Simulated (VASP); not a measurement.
All values below come from PBE GGA, VASP's PBE PAW potentials (set 64) (plane waves; VASP).

Input for VASP

### KPOINTS
```
Automatic mesh
0
Gamma
 6 6 6
0.5 0.5 0.5
```

### POSCAR
```
CoSi
8.6733180
  0.5000000000   0.0000000000   0.0000000000
  0.0000000000   0.5000000000   0.0000000000
  0.0000000000   0.0000000000   0.5000000000
Co Si
4 4
Cart
  0.4270500000   0.3229500000   0.1770500000
  0.3229500000   0.1770500000   0.4270500000
  0.1770500000   0.4270500000   0.3229500000
  0.0729500000   0.0729500000   0.0729500000
  0.0782700000   0.1717300000   0.3282700000
  0.1717300000   0.3282700000   0.0782700000
  0.3282700000   0.0782700000   0.1717300000
  0.4217300000   0.4217300000   0.4217300000
```

INCAR:
```
# general
SYSTEM   =  CoSi
PREC     =  Accurate
ENCUT    =  300
LREAL    =  .False.   # projection in real space or not
LASPH    =  .True.   # aspherical one-centre terms

# electronic loop
EDIFF    =  1E-6   # SCF stop (eV)
NELM     =  100   # most electronic steps
ALGO     =  Normal
LMAXMIX  =  4

# smearing
ISMEAR   =  -1
SIGMA    =  0.1   # width (eV)

# functional
GGA      =  PE   # PBE

# ions
ISIF     =  2

# output
LWAVE    =  .False.
LCHARG   =  .False.
```

KPOINTS_OPT:
```
k-points along high-symmetry lines
8
Line-mode
Reciprocal
  0.000000   0.000000   0.000000 ! GAMMA
  0.000000   0.500000   0.000000 ! X

  0.000000   0.500000   0.000000 ! X
  0.500000   0.500000   0.000000 ! M

  0.500000   0.500000   0.000000 ! M
  0.000000   0.000000   0.000000 ! GAMMA

  0.000000   0.000000   0.000000 ! GAMMA
  0.500000   0.500000   0.500000 ! R

  0.500000   0.500000   0.500000 ! R
  0.000000   0.500000   0.000000 ! X

  0.500000   0.500000   0.500000 ! R
  0.500000   0.500000   0.000000 ! M

  0.500000   0.500000   0.000000 ! M
  0.500000   0.000000   0.000000 ! X_1
```

POTCAR, in this order: Co Si (PBE.64 set). Program: vasp_std.

Output

OUTCAR:
```
 ion  position               nearest neighbor table
   1  0.854  0.646  0.354-   5 2.27   6 2.29   7 2.29   8 2.29   8 2.37   7 2.37   6 2.37   2 2.67
                             2 2.67   4 2.67   4 2.67   3 2.67   3 2.67
   2  0.646  0.354  0.854-   6 2.27   5 2.29   7 2.29   8 2.29   7 2.37   5 2.37   8 2.37   1 2.67
                             1 2.67   4 2.67   3 2.67   3 2.67   4 2.67
   3  0.354  0.854  0.646-   7 2.27   6 2.29   5 2.29   8 2.29   6 2.37   5 2.37   8 2.37   4 2.67
                             4 2.67   2 2.67   1 2.67   1 2.67   2 2.67
   4  0.146  0.146  0.146-   8 2.27   6 2.29   7 2.29   5 2.29   5 2.37   6 2.37   7 2.37   3 2.67
                             3 2.67   1 2.67   2 2.67   1 2.67   2 2.67
   5  0.157  0.343  0.657-   1 2.27   2 2.29   3 2.29   4 2.29   4 2.37   3 2.37   2 2.37   8 2.68
                             6 2.68   6 2.68   8 2.68   7 2.68   7 2.68
   6  0.343  0.657  0.157-   2 2.27   1 2.29   3 2.29   4 2.29   3 2.37   1 2.37   4 2.37   8 2.68
                             5 2.68   5 2.68   7 2.68   7 2.68   8 2.68
   7  0.657  0.157  0.343-   3 2.27   2 2.29   1 2.29   4 2.29   2 2.37   1 2.37   4 2.37   8 2.68
                             8 2.68   5 2.68   6 2.68   6 2.68   5 2.68
   8  0.843  0.843  0.843-   4 2.27   2 2.29   3 2.29   1 2.29   1 2.37   2 2.37   3 2.37   5 2.68
                             6 2.68   7 2.68   7 2.68   5 2.68   6 2.68
  LATTYP: Found a simple cubic cell.
 ALAT       =     4.3366590000
 Subroutine PRICEL returns:
 Original cell was already a primitive cell.
 Subroutine GETGRP returns: Found 12 space group operations
The static configuration has the point symmetry C_3 .
 The point group associated with its full space group is T   .
The dynamic configuration has the point symmetry C_3 .
 Subroutine INISYM returns: Found 12 space group operations
 Subroutine IBZKPT returns following result:
 Found     11 irreducible k-points:

 Following reciprocal coordinates:
            Coordinates               Weight
  0.083333  0.083333  0.083333      8.000000
  0.250000  0.083333  0.083333     24.000000
  0.416667  0.083333  0.083333     24.000000
  0.250000  0.250000  0.083333     24.000000
  0.416667  0.250000  0.083333     24.000000
 -0.250000  0.416667  0.083333     24.000000
  0.416667  0.416667  0.083333     24.000000
  0.250000  0.250000  0.250000      8.000000
  0.416667  0.250000  0.250000     24.000000
  0.416667  0.416667  0.250000     24.000000
  0.416667  0.416667  0.416667      8.000000
   k-points           NKPTS =     11   k-points in BZ     NKDIM =     11   number of bands    NBANDS=     31
   number of dos      NEDOS =    301   number of ions     NIONS =      8
   total plane-waves  NPLWV =  13824
   dimension x,y,z NGX =    24 NGY =   24 NGZ =   24
   dimension x,y,z NGXF=    48 NGYF=   48 NGZF=   48
   ions per type =               4   4
   PREC   = accura    normal or accurate (medium, high low for compatibility)
   ISTART =      0    job   : 0-new  1-cont  2-samecut
   ICHARG =      2    charge: 1-file 2-atom 10-const
   ISPIN  =      1    spin polarized calculation?
   LNONCOLLINEAR =      F non collinear calculations
   LSORBIT =      F    spin-orbit coupling
   INIWAV =      1    electr: 0-lowe 1-rand  2-diag
   ENCUT  =  300.0 eV  22.05 Ry    4.70 a.u.   6.12  6.12  6.12*2*pi/ulx,y,z
   NELM   =    100;   NELMIN=  2; NELMDL= -5     # of ELM steps
   EDIFF  = 0.1E-05   stopping-criterion for ELM
   LREAL  =      F    real-space projection
   NLSPLINE    = F    spline interpolate recip. space projectors
   LMAXMIX     =    4 max onsite mixed and CHGCAR
   VOSKOWN=      0    Vosko Wilk Nusair interpolation
   EDIFFG = 0.1E-04   stopping-criterion for IOM
   NSW    =      0    number of steps for IOM
   NBLOCK =      1;   KBLOCK =      1    inner block; outer block
   IBRION =     -1    ionic relax: 0-MD 1-quasi-New 2-CG
   NFREE  =      0    steps in history (QN), initial steepest desc. (CG)
   ISIF   =      2    stress and relaxation
   ISYM   =      2    0-nonsym 1-usesym 2-fastsym
   TEIN   =    0.0    initial temperature
   TEBEG  =    0.0;   TEEND  =   0.0 temperature during run
   SMASS  =  -3.00    Nose mass-parameter (am)
   PSTRESS=    0.0 pullay stress
   NELECT =      52.0000    total number of electrons
   EFERMI =   0.00;   METHOD = LEGACY
...
```

OSZICAR:
```
       N       E                     dE             d eps       ncg     rms          rms(c)
DAV:   1     0.273495321231E+03    0.27350E+03   -0.15484E+04   682   0.125E+03
DAV:   2    -0.368249089974E+02   -0.31032E+03   -0.30179E+03   682   0.337E+02
DAV:   3    -0.593825839097E+02   -0.22558E+02   -0.22059E+02   826   0.106E+02
DAV:   4    -0.603004836485E+02   -0.91790E+00   -0.91326E+00   853   0.206E+01
DAV:   5    -0.603431027644E+02   -0.42619E-01   -0.42612E-01   926   0.383E+00    0.292E+01
DAV:   6    -0.647141295351E+02   -0.43710E+01   -0.16716E+02   959   0.141E+02    0.244E+01
DAV:   7    -0.544979225206E+02    0.10216E+02   -0.63522E+01   911   0.996E+01    0.877E+00
DAV:   8    -0.545951088014E+02   -0.97186E-01   -0.37528E+00   782   0.116E+01    0.297E+00
DAV:   9    -0.545003656617E+02    0.94743E-01   -0.30995E-01  1029   0.618E+00    0.119E+00
DAV:  10    -0.544936341458E+02    0.67315E-02   -0.27291E-02  1093   0.121E+00    0.235E-01
DAV:  11    -0.544931716307E+02    0.46252E-03   -0.18075E-03   991   0.364E-01    0.104E-01
DAV:  12    -0.544931128605E+02    0.58770E-04   -0.20696E-04  1005   0.140E-01    0.265E-02
DAV:  13    -0.544931112704E+02    0.15901E-05   -0.42430E-05  1077   0.411E-02    0.371E-02
DAV:  14    -0.544931092902E+02    0.19802E-05   -0.21237E-05   877   0.260E-02    0.140E-02
DAV:  15    -0.544931089055E+02    0.38476E-06   -0.15232E-06   530   0.114E-02
   1 F= -.54493109E+02 E0= -.54459576E+02  d E =-.670664E-01
       N       E                     dE             ncg
       N       E                     dE             ncg
       N       E                     dE             ncg
       N       E                     dE             ncg
       N       E                     dE             ncg
       N       E                     dE             ncg
```

File OUTCAR:
```
------------------------ aborting loop because EDIFF is reached ----------------------------------------
  FORCE on cell =-STRESS in cart. coord.  units (eV):
  Direction    XX          YY          ZZ          XY          YZ          ZX
  --------------------------------------------------------------------------------------
  Total        8.3015758      8.3015758      8.3015758     -0.0000000      0.0000000      0.0000000
  in kB      163.0817263    163.0817263    163.0817263     -0.0000000      0.0000000      0.0000000
  external PRESSURE =     163.0817263 kB  Pullay stress =       0.0000000 kB
  volume of cell :       81.56
      direct lattice vectors                 reciprocal lattice vectors
     4.336659000  0.000000000  0.000000000     0.230592260  0.000000000  0.000000000
     0.000000000  4.336659000  0.000000000     0.000000000  0.230592260  0.000000000
     0.000000000  0.000000000  4.336659000     0.000000000  0.000000000  0.230592260
 POSITION                                       TOTAL-FORCE (eV/Angst)
 -----------------------------------------------------------------------------------
      3.70394      2.80105      1.53561        -0.044951      0.044951     -0.044951
      2.80105      1.53561      3.70394         0.044951     -0.044951     -0.044951
      1.53561      3.70394      2.80105        -0.044951     -0.044951      0.044951
      0.63272      0.63272      0.63272         0.044951      0.044951      0.044951
      0.67886      1.48947      2.84719        -0.031152      0.031152     -0.031152
      1.48947      2.84719      0.67886         0.031152     -0.031152     -0.031152
      2.84719      0.67886      1.48947        -0.031152     -0.031152      0.031152
      3.65780      3.65780      3.65780         0.031152      0.031152      0.031152
 -----------------------------------------------------------------------------------
    total drift:                               -0.000001      0.000001     -0.000000
  FREE ENERGIE OF THE ION-ELECTRON SYSTEM (eV)
  ---------------------------------------------------
  free  energy   TOTEN  =       -54.4931089055 eV

  energy  without entropy=      -54.4260424776  energy(sigma->0) =      -54.45957569
```
(Selected blocks of OUTCAR.)

At this cut-off the stress carries a Pulay error, which pulls relaxed volumes low.

The structure is a computed database's CoSi entry with its cell scaled down; how it stands against other phases isn't given here. The cell is held well below CoSi's equilibrium volume, and this compression, not the Pulay error, is the main source of the large positive pressure. The run is one of a series of settings (here a 6×6×6 mesh shifted off Γ by half a step, where the base run has a 10×10×10 mesh with the same shift), some of them coarse on purpose. The run is not spin-polarised, so no magnetic state was tried.
